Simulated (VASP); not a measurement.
Consider the following.

```
CELL_PARAMETERS angstrom
      2.03971    -3.53288     0.00000
      2.03971     3.53288     0.00000
      0.00000     0.00000     5.59614
ATOMIC_POSITIONS crystal
  Mn 0.00000 0.00000 0.50000
  Mn 0.00000 0.00000 0.00000
  Sb 0.33333 0.66667 0.25000
  Sb 0.66667 0.33333 0.75000
```
Starting moments (μB, in the order of the record's atoms Mn Mn Sb Sb): 3.2 3.2 -0.1 -0.1.

Calculation: PBE GGA, VASP's PBE PAW potentials (set 64) (plane waves; VASP). Numerical set-up: 400 eV cut-off, 10×10×6 Γ-centred mesh, tetrahedra with Blöchl corrections, potentials Mn_pv Sb.

The cores are frozen, which limits the accuracy of field gradients.

Q: Give the principal components of the electric field gradient (V/Å²) and the asymmetry η at each nucleus.

A: 
| atom | Vxx | Vyy | Vzz | η |
|---|---|---|---|---|
| Mn1 | 25.3 | 25.3 | -50.5 | 0.00 |
| Mn2 | 25.3 | 25.3 | -50.5 | 0.00 |
| Sb3 | -24.4 | -24.4 | 48.7 | 0.00 |
| Sb4 | -24.4 | -24.4 | 48.7 | 0.00 |

The compound is MnSb in the NiAs type structure. It was relaxed first, which changed the volume by -6 %.
